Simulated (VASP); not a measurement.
Calculation: PBE GGA with D4 dispersion, VASP's PBE PAW potentials (set 64) (plane waves; VASP).

VASP input:

File KPOINTS:
```
Automatic mesh
0
Gamma
7 7 7
0 0 0
```

**POSCAR**
```
KBr
1.0
  0.0000000000   3.3080351173   3.3080351173
  3.3080351173   0.0000000000   3.3080351173
  3.3080351173   3.3080351173   0.0000000000
K Br
1 1
Cart
  0.0000000000   0.0000000000   0.0000000000
  3.3080351173   3.3080351173   3.3080351173
```

**INCAR**
```
ALGO = Normal
EDIFF = 1E-7
ENCUT = 520
GGA = PE
ISIF = 2
ISMEAR = 0
IVDW = 13
LASPH = T
LCHARG = F
LMAXMIX = 4
LREAL = F
LWAVE = F
NELM = 100
PREC = Accurate
SIGMA = 0.05
SYSTEM = KBr
```

POTCAR, in this order: K_sv Br (PBE.64 set). Program: vasp_std.

The resulting files:

### OUTCAR
```
 ion  position               nearest neighbor table
   1  0.000  0.000  0.000-
   2  0.500  0.500  0.500-
  LATTYP: Found a face centered cubic cell.
 ALAT       =     6.6160702346
 Subroutine PRICEL returns:
 Original cell was already a primitive cell.
 Subroutine GETGRP returns: Found 48 space group operations
The static configuration has the point symmetry O_h .
The dynamic configuration has the point symmetry O_h .
 Subroutine INISYM returns: Found 48 space group operations
 Subroutine IBZKPT returns following result:
 Found     20 irreducible k-points:

 Following reciprocal coordinates:
            Coordinates               Weight
  0.000000  0.000000  0.000000      1.000000
  0.142857  0.000000  0.000000      8.000000
  0.285714  0.000000  0.000000      8.000000
  0.428571  0.000000  0.000000      8.000000
  0.142857  0.142857  0.000000      6.000000
  0.285714  0.142857  0.000000     24.000000
  0.428571  0.142857  0.000000     24.000000
 -0.428571  0.142857  0.000000     24.000000
 -0.285714  0.142857  0.000000     24.000000
 -0.142857  0.142857  0.000000     12.000000
  0.285714  0.285714  0.000000      6.000000
  0.428571  0.285714  0.000000     24.000000
 -0.428571  0.285714  0.000000     24.000000
 -0.285714  0.285714  0.000000     12.000000
  0.428571  0.428571  0.000000      6.000000
 -0.428571  0.428571  0.000000     12.000000
  0.428571  0.285714  0.142857     24.000000
 -0.428571  0.285714  0.142857     48.000000
 -0.428571  0.428571  0.142857     24.000000
 -0.285714  0.428571  0.142857     24.000000
   k-points           NKPTS =     20   k-points in BZ     NKDIM =     20   number of bands    NBANDS=     12
   number of dos      NEDOS =    301   number of ions     NIONS =      2
   total plane-waves  NPLWV =  46656
   dimension x,y,z NGX =    36 NGY =   36 NGZ =   36
   dimension x,y,z NGXF=    72 NGYF=   72 NGZF=   72
   ions per type =               1   1
   PREC   = accura    normal or accurate (medium, high low for compatibility)
   ISTART =      0    job   : 0-new  1-cont  2-samecut
   ICHARG =      2    charge: 1-file 2-atom 10-const
   ISPIN  =      1    spin polarized calculation?
   LNONCOLLINEAR =      F non collinear calculations
   LSORBIT =      F    spin-orbit coupling
   INIWAV =      1    electr: 0-lowe 1-rand  2-diag
   ENCUT  =  520.0 eV  38.22 Ry    6.18 a.u.   8.70  8.70  8.70*2*pi/ulx,y,z
   NELM   =    100;   NELMIN=  2; NELMDL= -5     # of ELM steps
   EDIFF  = 0.1E-06   stopping-criterion for ELM
   LREAL  =      F    real-space projection
   NLSPLINE    = F    spline interpolate recip. space projectors
   LMAXMIX     =    4 max onsite mixed and CHGCAR
   VOSKOWN=      0    Vosko Wilk Nusair interpolation
   EDIFFG = 0.1E-05   stopping-criterion for IOM
   NSW    =      0    number of steps for IOM
   NBLOCK =      1;   KBLOCK =      1    inner block; outer block
   IBRION =     -1    ionic relax: 0-MD 1-quasi-New 2-CG
   NFREE  =      0    steps in history (QN), initial steepest desc. (CG)
   ISIF   =      2    stress and relaxation
   ISYM   =      2    0-nonsym 1-usesym 2-fastsym
   TEIN   =    0.0    initial temperature
   TEBEG  =    0.0;   TEEND  =   0.0 temperature during run
   SMASS  =  -3.00    Nose mass-parameter (am)
   PSTRESS=    0.0 pullay stress
   NELECT =      16.0000    total number of electrons
   EFERMI =   0.00;   METHOD = LEGACY
   ISMEAR =     0;   SIGMA  =   0.05  broadening in eV -4-tet -1-fermi 0-gaus
   IALGO  =     38    algorithm
   LDIAG  =      T    sub-space diagonalisation (order eigenvalues)
   IMIX   =      4    mixing-type and parameters
     AMIX     =   0.40;   BMIX     =  1.00
     AMIX_MAG =   1.60;   BMIX_MAG =  1.00
...
```

**OSZICAR**
```
       N       E                     dE             d eps       ncg     rms          rms(c)
DAV:   1     0.102389404358E+03    0.10239E+03   -0.70401E+03   480   0.117E+03
DAV:   2    -0.218396644482E-01   -0.10241E+03   -0.94063E+02   568   0.265E+02
DAV:   3    -0.614770449362E+01   -0.61259E+01   -0.60983E+01   608   0.611E+01
DAV:   4    -0.639116989495E+01   -0.24347E+00   -0.24327E+00   896   0.107E+01
DAV:   5    -0.639178093344E+01   -0.61104E-03   -0.61103E-03   616   0.584E-01    0.307E+00
DAV:   6    -0.621851369961E+01    0.17327E+00   -0.28546E-01   592   0.278E+00    0.224E+00
DAV:   7    -0.620689016315E+01    0.11624E-01   -0.13756E-01   616   0.218E+00    0.104E+00
DAV:   8    -0.621633306372E+01   -0.94429E-02   -0.16294E-02   668   0.106E+00    0.130E-01
DAV:   9    -0.621691650250E+01   -0.58344E-03   -0.64877E-04   636   0.177E-01    0.825E-02
DAV:  10    -0.621739862887E+01   -0.48213E-03   -0.56134E-04   572   0.171E-01    0.173E-02
DAV:  11    -0.621740381943E+01   -0.51906E-05   -0.19589E-05   656   0.301E-02    0.671E-03
DAV:  12    -0.621740575655E+01   -0.19371E-05   -0.31217E-06   592   0.153E-02    0.557E-03
DAV:  13    -0.621740594696E+01   -0.19041E-06   -0.50673E-07   632   0.397E-03    0.888E-04
DAV:  14    -0.621740603414E+01   -0.87181E-07   -0.15454E-07   572   0.297E-03
   1 F= -.64589669E+01 E0= -.64589669E+01  d E =-.946682E-12
```

**OUTCAR**
```
------------------------ aborting loop because EDIFF is reached ----------------------------------------
  Edisp (eV):   -0.24156
  FORCE on cell =-STRESS in cart. coord.  units (eV):
  Direction    XX          YY          ZZ          XY          YZ          ZX
  --------------------------------------------------------------------------------------
  Total       0.00486     0.00486     0.00486     0.00000     0.00000    -0.00000
  in kB       0.10763     0.10763     0.10763     0.00000     0.00000    -0.00000
  external pressure =        0.11 kB  Pullay stress =        0.00 kB
  volume of cell :       72.40
      direct lattice vectors                 reciprocal lattice vectors
     0.000000000  3.308035117  3.308035117    -0.151147126  0.151147126  0.151147126
     3.308035117  0.000000000  3.308035117     0.151147126 -0.151147126  0.151147126
     3.308035117  3.308035117  0.000000000     0.151147126  0.151147126 -0.151147126
  FREE ENERGIE OF THE ION-ELECTRON SYSTEM (eV)
  ---------------------------------------------------
  free  energy   TOTEN  =        -6.4589668853 eV

  energy  without entropy=       -6.4589668853  energy(sigma->0) =       -6.45896689
```
(Selected blocks of OUTCAR.)

The compound is KBr in the rock salt structure. It was relaxed first.
